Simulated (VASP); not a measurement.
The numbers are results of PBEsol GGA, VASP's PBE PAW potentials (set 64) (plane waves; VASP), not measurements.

The input files of a VASP run:

**POSCAR**
```
LuPd3
1
    3.9997841583     0.0000000000     0.0000000000
    0.0000000000     3.9997841583     0.0000000000
    0.0000000000    -0.0000000000     3.9997841583
Lu Pd
1 3
Direct
  0.0000000000   0.0000000000   0.0000000000
  0.5000000000   0.0000000000   0.5000000000
  0.0000000000   0.5000000000   0.5000000000
  0.5000000000   0.5000000000   0.0000000000
```

INCAR:
```
# general
SYSTEM  = LuPd3
PREC    = Accurate
ENCUT   = 400
LREAL   = .FALSE.
LASPH   = .TRUE.

# electronic loop
EDIFF   = 1E-6
NELM    = 100
ALGO    = Normal
LMAXMIX = 6

# smearing
ISMEAR  = 1
SIGMA   = 0.1

# functional
GGA     = PS

# ions
IBRION  = 2
NSW     = 60
ISIF    = 3
EDIFFG  = -0.02

# output
LWAVE   = .FALSE.
LCHARG  = .FALSE.
```

KPOINTS:
```
Automatic mesh
0
Gamma
7 7 7
0 0 0
```

POTCAR, in this order: Lu_3 Pd (PBE.64 set). Program: vasp_std.

The resulting files:

File OSZICAR:
```
       N       E                     dE             d eps       ncg     rms          rms(c)
DAV:   1     0.188929182734E+03    0.18893E+03   -0.16418E+04  1426   0.157E+03
DAV:   2    -0.188296817110E+02   -0.20776E+03   -0.20216E+03  1499   0.529E+02
DAV:   3    -0.277839471149E+02   -0.89543E+01   -0.86957E+01  1497   0.905E+01
DAV:   4    -0.279342238344E+02   -0.15028E+00   -0.14990E+00  1351   0.911E+00
DAV:   5    -0.279385903091E+02   -0.43665E-02   -0.43650E-02  1188   0.133E+00    0.368E+01
DAV:   6    -0.270896515628E+02    0.84894E+00   -0.17338E+01  1532   0.324E+01    0.123E+01
DAV:   7    -0.265954244162E+02    0.49423E+00   -0.37069E+00  1672   0.191E+01    0.108E+01
DAV:   8    -0.265525374511E+02    0.42887E-01   -0.15974E-01  1506   0.494E+00    0.227E+00
DAV:   9    -0.265392716587E+02    0.13266E-01   -0.48223E-02  1657   0.211E+00    0.530E-01
DAV:  10    -0.271956920779E+02   -0.65642E+00   -0.65004E+00  1586   0.112E+00    0.383E-01
DAV:  11    -0.265362882321E+02    0.65940E+00   -0.14973E+01  1276   0.918E-01    0.155E-01
DAV:  12    -0.265383563585E+02   -0.20681E-02   -0.20868E-02  1546   0.228E-01    0.519E-02
DAV:  13    -0.340870328422E+02   -0.75487E+01   -0.75487E+01  1164   0.396E-02    0.874E-01
DAV:  14    -0.264458713420E+02    0.76412E+01   -0.26038E+01   622   0.191E+00    0.821E-02
DAV:  15    -0.265356018104E+02   -0.89730E-01   -0.25727E-01   662   0.241E-02    0.322E-02
DAV:  16    -0.847034717578E+02   -0.58168E+02   -0.58036E+02   639   0.709E-02    0.125E+01
DAV:  17    -0.265383313720E+02    0.58165E+02   -0.13716E+02   646   0.128E+01    0.499E-02
DAV:  18    -0.265383591766E+02   -0.27805E-04   -0.12951E-05   554   0.214E-02    0.384E-02
DAV:  19    -0.265383596142E+02   -0.43756E-06   -0.76429E-07   582   0.204E-02
   1 F= -.26538360E+02 E0= -.26538585E+02  d E =-.265384E+02
       N       E                     dE             d eps       ncg     rms          rms(c)
DAV:   1    -0.265699818535E+02   -0.31623E-01   -0.50104E-01  1401   0.864E+00    0.169E+00
DAV:   2    -0.265447250077E+02    0.25257E-01   -0.26640E-01  1543   0.432E+00    0.725E-01
DAV:   3    -0.265381628609E+02    0.65621E-02   -0.29576E-02  1632   0.196E+00    0.181E-01
DAV:   4    -0.265377737796E+02    0.38908E-03   -0.24418E-03  1539   0.812E-01    0.108E-01
DAV:   5    -0.265377690197E+02    0.47599E-05   -0.56365E-05  1282   0.533E-02    0.702E-02
DAV:   6    -0.265377693804E+02   -0.36076E-06   -0.32733E-05  1431   0.459E-02    0.799E-03
DAV:   7    -0.265377695714E+02   -0.19098E-06   -0.10247E-06   668   0.978E-03
   2 F= -.26537770E+02 E0= -.26537914E+02  d E =0.590043E-03
       N       E                     dE             d eps       ncg     rms          rms(c)
DAV:   1    -0.265518770814E+02   -0.14108E-01   -0.21810E-01  1380   0.571E+00    0.105E+00
DAV:   2    -0.265407759869E+02    0.11101E-01   -0.10275E-01  1535   0.269E+00    0.395E-01
DAV:   3    -0.265387530763E+02    0.20229E-02   -0.93293E-03  1632   0.113E+00    0.970E-02
DAV:   4    -0.265385748210E+02    0.17826E-03   -0.10060E-03  1540   0.526E-01    0.643E-02
DAV:   5    -0.265385759230E+02   -0.11020E-05   -0.18617E-05  1288   0.324E-02    0.500E-02
DAV:   6    -0.265385813293E+02   -0.54063E-05   -0.15519E-05  1394   0.291E-02    0.609E-03
DAV:   7    -0.265385813837E+02   -0.54336E-07   -0.70001E-07   507   0.872E-03
   3 F= -.26538581E+02 E0= -.26538783E+02  d E =-.221769E-03
```

OUTCAR:
```
------------------------ aborting loop because EDIFF is reached ----------------------------------------
  FORCE on cell =-STRESS in cart. coord.  units (eV):
  Direction    XX          YY          ZZ          XY          YZ          ZX
  --------------------------------------------------------------------------------------
  Total        0.0030703      0.0030703      0.0030703      0.0000000      0.0000000      0.0000000
  in kB        0.0766735      0.0766735      0.0766735      0.0000000      0.0000000      0.0000000
  external PRESSURE =       0.0766735 kB  Pullay stress =       0.0000000 kB
  volume of cell :       64.16
      direct lattice vectors                 reciprocal lattice vectors
     4.003254237  0.000000000  0.000000000     0.249796776 -0.000000000  0.000000000
     0.000000000  4.003254237  0.000000000    -0.000000000  0.249796776  0.000000000
    -0.000000000 -0.000000000  4.003254237    -0.000000000 -0.000000000  0.249796776
  FREE ENERGIE OF THE ION-ELECTRON SYSTEM (eV)
  ---------------------------------------------------
  free  energy   TOTEN  =       -26.5385813837 eV

  energy  without entropy=      -26.5391856853  energy(sigma->0) =      -26.53878282

 reached required accuracy - stopping structural energy minimisation
```
(Selected blocks of OUTCAR.)

CONTCAR:
```
LuPd3
   1.00000000000000
     4.0032542373619862    0.0000000000000000    0.0000000000000000
     0.0000000000000000    4.0032542373619862    0.0000000000000000
    -0.0000000000000000   -0.0000000000000000    4.0032542373619862
  Lu              Pd
     1     3
Direct
     0.0000000000000000    0.0000000000000000    0.0000000000000000
     0.5000000000000000    0.0000000000000000    0.5000000000000000
     0.0000000000000000    0.5000000000000000    0.5000000000000000
     0.5000000000000000    0.5000000000000000    0.0000000000000000
```

The structure comes from a computed database's LuPd3 entry (Pm-3m); how it stands against other phases isn't given here. This run relaxes it. Symmetry was kept, so distortions that lower it aren't found. The start is the result of an earlier pass. The electron count is odd and the run is not spin-polarised, which forces a metal.
